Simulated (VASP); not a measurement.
These are optB86b-vdW, VASP's PBE PAW potentials (set 64) (plane waves; VASP 6.6.1) values and carry that method's errors.

A VASP calculation is set up with these files.

**POSCAR**
```
IrO2
1
    4.4861766340     0.0000000000     0.0000000000
   -0.0000000000     4.4861766340     0.0000000000
    0.0000000000     0.0000000000     3.1623835552
Ir O
2 4
Direct
  0.0000000000   0.0000000000   0.0000000000
  0.5000000000   0.5000000000   0.5000000000
  0.3086788686   0.3086788686   0.0000000000
  0.8086788686   0.1913211314   0.5000000000
  0.1913211314   0.8086788686   0.5000000000
  0.6913211314   0.6913211314   0.0000000000
```

### INCAR
```
AGGAC = 0.0
ALGO = Normal
EDIFF = 1E-6
EDIFFG = -0.02
ENCUT = 520
GGA = MK
IBRION = 2
ISIF = 3
ISMEAR = 1
LASPH = .TRUE.
LCHARG = .FALSE.
LMAXMIX = 6
LREAL = .FALSE.
LUSE_VDW = .TRUE.
LWAVE = .FALSE.
NELM = 100
NSW = 60
PARAM1 = 0.1234
PARAM2 = 1.0
PREC = Accurate
SIGMA = 0.1
SYSTEM = IrO2
```

KPOINTS:
```
Automatic
0
gamma
  6 6 9
0 0 0
```

POTCAR, in this order: Ir O (PBE.64 set). Program: vasp_std.

Unless said otherwise, spin-orbit coupling is left out, though it shifts the bands of the heavy elements here.

Task: Predict the energy per atom (σ→0), volume per atom, band gap (on the k-mesh).

Result: 
```yaml
energy per atom (σ→0): -5.265 eV/atom
band gap (on the k-mesh): none (metal, semimetal or under 0.01 eV)
volume_per_atom: 10.81 Å³/atom
```

### OSZICAR
```
...
   5 F= -.31587951E+02 E0= -.31588288E+02  d E =-.477640E-04
       N       E                     dE             d eps       ncg     rms          rms(c)
DAV:   1    -0.315880980571E+02   -0.14611E-03   -0.28402E-02  2502   0.132E+00    0.101E-01
DAV:   2    -0.315881022770E+02   -0.42199E-05   -0.92658E-04  3256   0.256E-01    0.595E-02
DAV:   3    -0.315880757441E+02    0.26533E-04   -0.57070E-05  3270   0.700E-02    0.252E-02
DAV:   4    -0.315880743335E+02    0.14106E-05   -0.96648E-06  3090   0.232E-02    0.874E-03
DAV:   5    -0.315880743403E+02   -0.67635E-08   -0.87877E-07  1425   0.808E-03
   6 F= -.31588074E+02 E0= -.31588409E+02  d E =-.170756E-03
```

The compound is IrO2 in the rutile structure. This run relaxes it. Symmetry was kept, so distortions that lower it aren't found. The starting cell isn't relaxed at this level, and it grows in this run.
